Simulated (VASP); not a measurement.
Level of theory: PBE GGA, VASP's PBE PAW potentials (set 64) (plane waves; VASP 6.6.1).

VASP ran on this input.

File KPOINTS:
```
Automatic mesh
0
gamma
 8 8 8
```

**INCAR**
```
! general
SYSTEM   =  CoO
PREC     =  Accurate
ENCUT    =  520
LREAL    =  .False.
LASPH    =  .True.

! electronic loop
EDIFF    =  1E-6
NELM     =  100
ALGO     =  Normal
LMAXMIX  =  4

! smearing
ISMEAR   =  0
SIGMA    =  0.05

! functional
GGA      =  PE

! spin
ISPIN    =  2
MAGMOM   =  3.0 -3.0 2*0.0
NUPDOWN  =  2

! ions
ISIF     =  2

! output
LWAVE    =  .False.
LCHARG   =  .False.
LORBIT   =  10
```

POSCAR:
```
CoO
1
    4.2600000000     2.1300000000     2.1300000000
    2.1300000000     4.2600000000     2.1300000000
    2.1300000000     2.1300000000     4.2600000000
Co O
2 2
Direct
  0.0000000000   0.0000000000   0.0000000000
  0.5000000000   0.5000000000   0.5000000000
  0.2500000000   0.2500000000   0.2500000000
  0.7500000000   0.7500000000   0.7500000000
```

POTCAR, in this order: Co O (PBE.64 set). Program: vasp_std.

Q: What does the run give for the energy per atom (σ→0), cell moment, pressure?

A: 
```
Item                            Value
---------------------  --------------
energy per atom (σ→0)  -6.529 eV/atom
cell moment                   0.00 μB
pressure                    -3.48 GPa
```

### OSZICAR
```
...
DAV:  10    -0.261245223423E+02   -0.18760E-02   -0.13378E-01  6674   0.680E+00    0.101E+00
DAV:  11    -0.261169710538E+02    0.75513E-02   -0.64968E-02  7590   0.387E+00    0.125E-01
DAV:  12    -0.261176220667E+02   -0.65101E-03   -0.63517E-03  5175   0.766E-01    0.109E-01
DAV:  13    -0.261175796256E+02    0.42441E-04   -0.38772E-04  6404   0.310E-01    0.522E-02
DAV:  14    -0.261175664732E+02    0.13152E-04   -0.20614E-04  7851   0.136E-01    0.310E-02
DAV:  15    -0.261175610220E+02    0.54512E-05   -0.28426E-05  5818   0.623E-02    0.173E-02
DAV:  16    -0.261175604020E+02    0.61999E-06   -0.68375E-06  5258   0.437E-02
   1 F= -.26117560E+02 E0= -.26115807E+02  d E =-.350720E-02  mag=     0.0000
```

The compound is CoO in the rock salt, AFM-II order structure. The cell was not relaxed at this level. NUPDOWN = 2 asks for a cell moment of 2 μB, but the constraint did not take hold in this run: it ended in the antiferromagnetic state with zero cell moment, so the values are those of that state and not of a state with 2 μB. The run is one of a series of settings (NUPDOWN = 2 against the base run), some of them coarse on purpose.
